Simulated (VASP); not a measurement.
Calculation: PBE GGA, VASP's PBE PAW potentials (set 64) (plane waves; VASP).

VASP input:

**POSCAR**
```
CeO2
1
    0.0000000000     2.7045060645     2.7045060645
    2.7318243075    -0.0273182431     2.7318243075
    2.7318243075     2.7318243075    -0.0273182431
Ce O
1 2
Direct
  0.0000000000   0.0000000000   0.0000000000
  0.2500000000   0.2500000000   0.2500000000
  0.7500000000   0.7500000000   0.7500000000
```

### KPOINTS
```
Automatic mesh
0
Gamma
6 6 6
0 0 0
```

**INCAR**
```
# general
SYSTEM =CeO2
PREC   =Accurate
ENCUT  =600
LREAL  =.FALSE.
LASPH  =.TRUE.

# electronic loop
EDIFF  =1E-7
NELM   =100
ALGO   =Normal
LMAXMIX=6

# smearing
ISMEAR =0
SIGMA  =0.05

# functional
GGA    =PE

# ions
ISIF   =2

# output
LWAVE  =.FALSE.
LCHARG =.FALSE.
```

POTCAR, in this order: Ce O (PBE.64 set). Program: vasp_std.

What VASP printed:

OSZICAR:
```
       N       E                     dE             d eps       ncg     rms          rms(c)
DAV:   1     0.237708103824E+03    0.23771E+03   -0.12552E+04  1480   0.221E+03
DAV:   2     0.110846358883E+02   -0.22662E+03   -0.21659E+03  2184   0.319E+02
DAV:   3    -0.299955951761E+02   -0.41080E+02   -0.35623E+02  1984   0.153E+02
DAV:   4    -0.317469990858E+02   -0.17514E+01   -0.17512E+01  2280   0.341E+01
DAV:   5    -0.318314126696E+02   -0.84414E-01   -0.84409E-01  2408   0.687E+00    0.291E+01
DAV:   6    -0.299478814958E+02    0.18835E+01   -0.98279E+01  2192   0.593E+01    0.291E+01
DAV:   7    -0.284119432931E+02    0.15359E+01   -0.20713E+02  2272   0.133E+02    0.207E+01
DAV:   8    -0.277528516134E+02    0.65909E+00   -0.39836E+00  1800   0.215E+01    0.141E+01
DAV:   9    -0.263404613295E+02    0.14124E+01   -0.65752E+00  2224   0.213E+01    0.210E+00
DAV:  10    -0.262956216869E+02    0.44840E-01   -0.25009E-01  2600   0.442E+00    0.148E+00
DAV:  11    -0.262659867319E+02    0.29635E-01   -0.49538E-02  2136   0.217E+00    0.123E+00
DAV:  12    -0.262345789688E+02    0.31408E-01   -0.11570E-01  2104   0.315E+00    0.642E-01
DAV:  13    -0.262370939290E+02   -0.25150E-02   -0.13049E-01  2288   0.334E+00    0.858E-01
DAV:  14    -0.262326240767E+02    0.44699E-02   -0.64959E-02  2248   0.237E+00    0.186E-01
DAV:  15    -0.262325035833E+02    0.12049E-03   -0.27768E-03  2304   0.507E-01    0.499E-02
DAV:  16    -0.262324942120E+02    0.93712E-05   -0.51586E-04  1952   0.200E-01    0.338E-02
DAV:  17    -0.262325026587E+02   -0.84467E-05   -0.31571E-04  2280   0.172E-01    0.307E-02
DAV:  18    -0.262324954368E+02    0.72219E-05   -0.22433E-05  2576   0.406E-02    0.195E-02
DAV:  19    -0.262324884520E+02    0.69849E-05   -0.46035E-05  2056   0.640E-02    0.388E-03
DAV:  20    -0.262324883380E+02    0.11393E-06   -0.11683E-06  2264   0.938E-03    0.306E-03
DAV:  21    -0.262324883224E+02    0.15646E-07   -0.57513E-08  1216   0.202E-03
   1 F= -.26232488E+02 E0= -.26232488E+02  d E =-.112797E-10
```

### OUTCAR
```
------------------------ aborting loop because EDIFF is reached ----------------------------------------
  FORCE on cell =-STRESS in cart. coord.  units (eV):
  Direction    XX          YY          ZZ          XY          YZ          ZX
  --------------------------------------------------------------------------------------
  Total       -0.0061675      0.0076711      0.0076711      0.0000000      0.2553220      0.0000000
  in kB       -0.2423678      0.3014546      0.3014546      0.0000000     10.0335361      0.0000000
  external PRESSURE =       0.1201805 kB  Pullay stress =       0.0000000 kB
  volume of cell :       40.77
      direct lattice vectors                 reciprocal lattice vectors
     0.000000000  2.704506064  2.704506064    -0.183027876  0.184876642  0.184876642
     2.731824308 -0.027318243  2.731824308     0.183027876 -0.181215719  0.181215719
     2.731824308  2.731824308 -0.027318243     0.183027876  0.181215719 -0.181215719
 POSITION                                       TOTAL-FORCE (eV/Angst)
 -----------------------------------------------------------------------------------
      0.00000      0.00000      0.00000         0.000000      0.000000     -0.000000
      1.36591      1.35225      1.35225         0.020127     -0.000000     -0.000000
      4.09774      4.05676      4.05676        -0.020127      0.000000      0.000000
 -----------------------------------------------------------------------------------
    total drift:                                0.000000     -0.000000      0.000000
  FREE ENERGIE OF THE ION-ELECTRON SYSTEM (eV)
  ---------------------------------------------------
  free  energy   TOTEN  =       -26.2324883224 eV

  energy  without entropy=      -26.2324883224  energy(sigma->0) =      -26.23248832
```
(Selected blocks of OUTCAR.)

The compound is CeO2 in the fluorite structure. This cell was strained or had an atom moved on purpose. The run is not spin-polarised, so no magnetic state was tried.
